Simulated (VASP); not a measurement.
# SiTe (Pm-3m) in VASP: convergence with k mesh

Aim: find how far k mesh must go before the results for SiTe settle, at PBE. This setting moves, with any that are tied to it; all else stays.

Everything below comes from runs of VASP 6.6.1. Logs are shortened: lines on timing, memory, paths and dates and some standing lists are left out, and cuts for length are marked.

**1. The crystal as given**

It takes space group Pm-3m (No. 221, cubic). Conventional cell: a = 3.768 Å, b = 3.768 Å, c = 3.768 Å, α = 90.00°, β = 90.00°, γ = 90.00°. Si (site symmetry m-3m) has 8 Te at 3.26 Å as nearest neighbours. Around Te (site symmetry m-3m) lie 8 Si at 3.26 Å.

The cell was built by a generator and needn't be a form met in nature.

**2. With k mesh 2 × 2 × 2**

Input file INCAR:

```
SYSTEM = SiTe
PREC = Accurate
ENCUT = 500
EDIFF = 1E-6
ISMEAR = 0
SIGMA = 0.02
LREAL = .FALSE.
LASPH = .TRUE.
NELM = 80
ALGO = Fast
ISIF = 2
LWAVE = .FALSE.
LCHARG = .FALSE.
GGA = PE
```

Input file KPOINTS:

```
Automatic mesh
0
G
  2 2 2
  0 0 0
```

Input file POSCAR:

```
SiTe
1.0
    3.7679526000      0.0000000000      0.0000000000
    0.0000000000      3.7679526000      0.0000000000
    0.0000000000      0.0000000000      3.7679526000
Si Te
1 1
Direct
    0.0000000000      0.0000000000      0.0000000000
    0.5000000000      0.5000000000      0.5000000000
```

Potentials or basis: VASP PAW PBE potentials, release 64 (Si, Te).

Launch:

```console
cat potpaw_PBE.64/Si/POTCAR potpaw_PBE.64/Te/POTCAR > POTCAR
mpirun -np 1 vasp_std > vasp.out
```

OUTCAR:

```text
SYSTEM = SiTe
   PREC = Accurate
   ENCUT = 500
   EDIFF = 1E-6
   ISMEAR = 0
   LREAL = .FALSE.
   LASPH = .TRUE.
   NELM = 80
   ISIF = 2
   GGA = PE

 Found      4 irreducible k-points:

 Following reciprocal coordinates:
            Coordinates               Weight
  0.000000  0.000000  0.000000      1.000000
  0.500000  0.000000  0.000000      3.000000
  0.500000  0.500000  0.000000      3.000000
  0.500000  0.500000  0.500000      1.000000
   k-points           NKPTS =      4   k-points in BZ     NKDIM =      4   number of bands    NBANDS=      9
   number of dos      NEDOS =    301   number of ions     NIONS =      2
   total plane-waves  NPLWV =  21952
   dimension x,y,z NGX =    28 NGY =   28 NGZ =   28
   dimension x,y,z NGXF=    56 NGYF=   56 NGZF=   56
   ions per type =               1   1
   NGX,Y,Z   is equivalent  to a cutoff of  12.35, 12.35, 12.35 a.u.
   NGXF,Y,Z  is equivalent  to a cutoff of  24.71, 24.71, 24.71 a.u.
 SYSTEM =  SiTe
   PREC   = accura    normal or accurate (medium, high low for compatibility)
   ISTART =      0    job   : 0-new  1-cont  2-samecut
   ICHARG =      2    charge: 1-file 2-atom 10-const
   ISPIN  =      1    spin polarized calculation?
   LNONCOLLINEAR =      F non collinear calculations
   LSORBIT =      F    spin-orbit coupling
   LASPH  =      T    aspherical Exc in radial PAW
   ENCUT  =  500.0 eV  36.75 Ry    6.06 a.u.   6.87  6.87  6.87*2*pi/ulx,y,z
   NELM   =     80;   NELMIN=  2; NELMDL= -5     # of ELM steps
   EDIFF  = 0.1E-05   stopping-criterion for ELM
   LREAL  =      F    real-space projection
[... 7 lines left out ...]
   TEBEG  =    0.0;   TEEND  =   0.0 temperature during run
   PSTRESS=    0.0 pullay stress
   NELECT =      10.0000    total number of electrons
   NUPDOWN=      -1.0000    fix difference up-down
   EMIN   =  10.00;   EMAX   =-10.00  energy-range for DOS
[... 32 lines left out ...]
  ---------------------------------------------------
  free energy    TOTEN  =        -5.87552409 eV

  energy without entropy =       -5.87099887  energy(sigma->0) =       -5.87326148

 E-fermi :   6.2183     XC(G=0):  -9.5712

 val. band max:        6.1960208866   @ k =   0.5000   0.0000   0.0000
 cond. band min:       6.2351837185   @ k =   0.5000   0.0000   0.0000
 fundamental gap:      0.0391628320
 Fermi energy:         6.2182636645

 k-point     1 :       0.0000    0.0000    0.0000
  band No.  band energies     occupation
      1      -6.3171      2.00000
      2       0.8051      2.00000
      3       4.4700      2.00000
      4       4.4700      2.00000
      5       4.4700      2.00000
      6       9.4981      0.00000
      7       9.4981      0.00000
      8      10.7719      0.00000
      9      10.7719      0.00000
[... 25 lines left out ...]
 k-point     4 :       0.5000    0.5000    0.5000
  band No.  band energies     occupation
      1      -3.3579      2.00000
      2       0.4110      2.00000
      3       3.2051      2.00000
      4       3.2051      2.00000
      5       3.2051      2.00000
      6       4.5192      2.00000
      7       4.5192      2.00000
      8       4.5192      2.00000
      9      19.5850      0.00000

------------------------ aborting loop because EDIFF is reached ----------------------------------------

  FORCE on cell =-STRESS in cart. coord.  units (eV):
  Direction    XX          YY          ZZ          XY          YZ          ZX
  --------------------------------------------------------------------------------------
  -------------------------------------------------------------------------------------
  Total       -0.2040333     -0.2040333     -0.2040333     -0.0000000      0.0000000     -0.0000000
  in kB       -6.1107607     -6.1107607     -6.1107607     -0.0000000      0.0000000     -0.0000000
  external PRESSURE =      -6.1107607 kB  Pullay stress =       0.0000000 kB

 VOLUME and BASIS-vectors are now :
 -----------------------------------------------------------------------------
  energy-cutoff  :      500.00
  volume of cell :       53.50
      direct lattice vectors                 reciprocal lattice vectors
     3.767952600  0.000000000  0.000000000     0.265396120  0.000000000  0.000000000
     0.000000000  3.767952600  0.000000000     0.000000000  0.265396120  0.000000000
     0.000000000  0.000000000  3.767952600     0.000000000  0.000000000  0.265396120

 POSITION                                       TOTAL-FORCE (eV/Angst)
 -----------------------------------------------------------------------------------
      0.00000      0.00000      0.00000         0.000000      0.000000      0.000000
      1.88398      1.88398      1.88398         0.000000      0.000000      0.000000
 -----------------------------------------------------------------------------------
    total drift:                               -0.000000      0.000000      0.000000

  FREE ENERGIE OF THE ION-ELECTRON SYSTEM (eV)
  ---------------------------------------------------
  free  energy   TOTEN  =        -5.8755240895 eV

  energy  without entropy=       -5.8709988695  energy(sigma->0) =       -5.87326148
```

OSZICAR:

```text
N       E                     dE             d eps       ncg     rms          rms(c)
DAV:   1     0.211403817476E+02    0.21140E+02   -0.40287E+03    72   0.860E+02
DAV:   2    -0.509046627668E+01   -0.26231E+02   -0.25833E+02   119   0.978E+01
DAV:   3    -0.595490463172E+01   -0.86444E+00   -0.86331E+00    91   0.192E+01
[... 16 lines left out ...]
RMM:  20    -0.587552684151E+01    0.18615E-05   -0.18609E-06    58   0.110E-02    0.731E-02
RMM:  21    -0.587552803830E+01   -0.11968E-05   -0.44767E-06    66   0.100E-02    0.125E-01
RMM:  22    -0.587552517058E+01    0.28677E-05   -0.36627E-06    66   0.907E-03    0.466E-02
RMM:  23    -0.587552407664E+01    0.10939E-05   -0.49448E-07    40   0.407E-03    0.167E-02
RMM:  24    -0.587552408950E+01   -0.12859E-07   -0.18971E-08    14   0.147E-03
   1 F= -.58755241E+01 E0= -.58732615E+01  d E =-.452522E-02
```

Wall time 4 s (1 thread of AMD EPYC 9R45 (Zen 5), shared host); peak memory 0.12 GiB.

Results:

```yaml
Free_energy: -5.8755 eV
Pressure: -0.6 GPa
Band_gap_on_the_k_mesh: none (metal or under the smearing width)
```

**3. With k mesh 3 × 3 × 3**

INCAR is that of step 2.

Input file KPOINTS:

```
Automatic mesh
0
G
  3 3 3
  0 0 0
```

POSCAR is that of step 2.

Potentials or basis: VASP PAW PBE potentials, release 64 (Si, Te).

Launch:

```console
cat potpaw_PBE.64/Si/POTCAR potpaw_PBE.64/Te/POTCAR > POTCAR
mpirun -np 1 vasp_std > vasp.out
```

Run time: 2.2 s. Hardware: 1 thread of AMD EPYC 9R45 (Zen 5), shared host; peak memory 0.11 GiB.

What came out:

| Property | Result |
| --- | --- |
| Free energy | -6.8730 eV |
| Pressure | -3.0 GPa |
| Band gap on the k mesh | 0.12 eV, indirect (least direct gap 1.70 eV) |

**4. With k mesh 4 × 4 × 4**

INCAR is that of step 3.

Input file KPOINTS:

```
Automatic mesh
0
G
  4 4 4
  0 0 0
```

POSCAR is that of step 3.

Launch:

```console
cat potpaw_PBE.64/Si/POTCAR potpaw_PBE.64/Te/POTCAR > POTCAR
mpirun -np 1 vasp_std > vasp.out
```

Wall time 2.9 s (1 thread of AMD EPYC 9R45 (Zen 5), shared host); peak memory 0.12 GiB.

What came out:

```yaml
Free_energy: -7.1493 eV
Pressure: -6.0 GPa
Band_gap_on_the_k_mesh: none (metal or under the smearing width)
```

**5. With k mesh 5 × 5 × 5**

INCAR is that of step 4.

Input file KPOINTS:

```
Automatic mesh
0
G
  5 5 5
  0 0 0
```

POSCAR is that of step 4.

Launch:

```console
cat potpaw_PBE.64/Si/POTCAR potpaw_PBE.64/Te/POTCAR > POTCAR
mpirun -np 1 vasp_std > vasp.out
```

Wall time 2.8 s (1 thread of AMD EPYC 9R45 (Zen 5), shared host); peak memory 0.12 GiB.

Results:

```
Free energy            : -7.2008 eV
Pressure               : -5.9 GPa
Band gap on the k mesh : none (metal or under the smearing width)
```

**6. With k mesh 6 × 6 × 6**

INCAR is that of step 5.

Input file KPOINTS:

```
Automatic mesh
0
G
  6 6 6
  0 0 0
```

POSCAR is that of step 5.

Potentials or basis: VASP PAW PBE potentials, release 64 (Si, Te).

Launch:

```console
cat potpaw_PBE.64/Si/POTCAR potpaw_PBE.64/Te/POTCAR > POTCAR
mpirun -np 1 vasp_std > vasp.out
```

Run time: 4.5 s. Hardware: 1 thread of AMD EPYC 9R45 (Zen 5), shared host; peak memory 0.12 GiB.

What came out:

- Free energy: -7.2157 eV
- Pressure: -5.9 GPa
- Band gap on the k mesh: none (metal or under the smearing width)

**7. With k mesh 8 × 8 × 8**

INCAR is that of step 6.

Input file KPOINTS:

```
Automatic mesh
0
G
  8 8 8
  0 0 0
```

POSCAR is that of step 6.

Launch:

```console
cat potpaw_PBE.64/Si/POTCAR potpaw_PBE.64/Te/POTCAR > POTCAR
mpirun -np 1 vasp_std > vasp.out
```

Run time: 6.4 s. Hardware: 1 thread of AMD EPYC 9R45 (Zen 5), shared host; peak memory 0.13 GiB.

What came out:

| Property | Result |
| --- | --- |
| Free energy | -7.2265 eV |
| Pressure | -6.2 GPa |
| Band gap on the k mesh | none (metal or under the smearing width) |

**8. With k mesh 10 × 10 × 10**

INCAR is that of step 7.

Input file KPOINTS:

```
Automatic mesh
0
G
  10 10 10
  0 0 0
```

POSCAR is that of step 7.

Launch:

```console
cat potpaw_PBE.64/Si/POTCAR potpaw_PBE.64/Te/POTCAR > POTCAR
mpirun -np 1 vasp_std > vasp.out
```

Run time: 9.4 s. Hardware: 1 thread of AMD EPYC 9R45 (Zen 5), shared host; peak memory 0.14 GiB.

What came out:

```
Free energy            : -7.2269 eV
Pressure               : -6.6 GPa
Band gap on the k mesh : none (metal or under the smearing width)
```

**9. With k mesh 12 × 12 × 12**

INCAR is that of step 8.

Input file KPOINTS:

```
Automatic mesh
0
G
  12 12 12
  0 0 0
```

POSCAR is that of step 8.

Potentials or basis: VASP PAW PBE potentials, release 64 (Si, Te).

Launch:

```console
cat potpaw_PBE.64/Si/POTCAR potpaw_PBE.64/Te/POTCAR > POTCAR
mpirun -np 1 vasp_std > vasp.out
```

Wall time 13 s (1 thread of AMD EPYC 9R45 (Zen 5), shared host); peak memory 0.15 GiB.

It converged, with:

| Quantity | Value |
| --- | --- |
| Free energy | -7.2198 eV |
| Pressure | -6.7 GPa |
| Band gap on the k mesh | none (metal or under the smearing width) |

**10. Result**

| k mesh | energy less the tightest run, at zero smearing (meV/atom) | pressure (GPa) | gap on the mesh (eV) | SCF cycles | CPU time (s) | peak memory (GiB) |
| --- | --- | --- | --- | --- | --- | --- |
| 2 × 2 × 2 | 673.17 | -0.61 | 0.000 | 24 | 3.6 | 0.12 |
| 3 × 3 × 3 | 173.32 | -3.01 | 0.116 | 12 | 1.8 | 0.11 |
| 4 × 4 × 4 | 35.14 | -5.98 | 0.000 | 11 | 2.6 | 0.12 |
| 5 × 5 × 5 | 9.56 | -5.90 | 0.000 | 11 | 2.5 | 0.12 |
| 6 × 6 × 6 | 2.03 | -5.86 | 0.000 | 12 | 4.2 | 0.12 |
| 8 × 8 × 8 | -3.28 | -6.19 | 0.000 | 11 | 6.1 | 0.13 |
| 10 × 10 × 10 | -3.55 | -6.60 | 0.000 | 11 | 9 | 0.14 |
| 12 × 12 × 12 | 0.00 | -6.66 | 0.000 | 11 | 13 | 0.15 |

Against the tightest run, the pressure stays within 0.1 GPa from 10 × 10 × 10 on; the gap on the mesh stays within 0.01 eV from 4 × 4 × 4 on. Not settled before the last step: the energy (to 1 meV/atom). Meshes of other sizes hit other points, so gaps and Fermi surfaces needn't settle smoothly. The tightest run that finished is the yardstick and may itself not be fully converged.
